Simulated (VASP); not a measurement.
LiGeN: single point with PBE

LiGeN:

```
Li Ge N
1.0
     6.04013    0.00000    0.00000
     1.50999    2.61640    0.00000
     0.09640    1.68695    9.63616
Li Ge N
4 4 4
Cartesian
  3.4108 3.2550 4.8782
  6.4308 3.2550 4.8782
  1.9153 4.1495 9.6066
  4.9354 4.1495 9.6066
  1.9018 2.3843 2.6292
  4.9219 2.3843 2.6292
  1.9160 2.4040 7.3630
  4.9360 2.4040 7.3630
  3.4116 1.5129 3.6390
  6.4317 1.5129 3.6390
  3.4263 3.2763 8.3786
  6.4463 3.2763 8.3786
```

The cell was built by a generator and needn't be a form met in nature.

```yaml
Program: VASP 6.6.1
Task: single point
Functional: PBE
Potentials_or_basis: VASP PAW PBE potentials, release 64 (Li_sv, Ge_d, N)
Cutoff: 520 eV
k_mesh: 4 × 7 × 2
Occupations: gaussian, width 0.05 eV
Spin: no spin polarisation
Further_INCAR_settings: PREC = Normal; LREAL = Auto; ALGO = Fast; EDIFF = 1e-05
```

```
Largest force          : 0.018 eV/Å
Band gap on the k mesh : 1.35 eV
```

Forces in eV/Å, atoms in the order of the input:
```
Li   0.001  0.003 -0.017
Li   0.001  0.003 -0.017
Li  -0.004 -0.008  0.011
Li  -0.004 -0.008  0.011
Ge   0.004  0.000  0.002
Ge   0.004  0.000  0.002
Ge   0.000  0.000 -0.004
Ge   0.000  0.000 -0.004
N   -0.003  0.003  0.002
N   -0.003  0.003  0.002
N    0.002  0.002  0.006
N    0.002  0.002  0.006
```

Levels at points of the mesh, in eV from the valence-band top:
```csv
k point,band 42,band 43,band 44,band 45,band 46,band 47
"(0.00, 0.00, 0.00)",-0.83,-0.73,-0.24,1.35,2.47,2.51
"(0.50, 0.00, 0.00)",-1.57,-0.02,-0.02,3.70,3.70,4.33
"(0.00, 0.00, 0.50)",-0.83,-0.83,-0.78,1.63,2.17,3.04
"(0.50, 0.00, 0.50)",-1.03,-0.56,-0.56,3.88,3.89,4.18
```

Run time: 4 min on 4 MPI ranks on AMD EPYC 7R13 Processor (Zen 3) (shared host), peak memory 0.27 GiB a rank.

Caveat: an odd mesh through Γ misses points on the zone boundary, where band edges often lie.
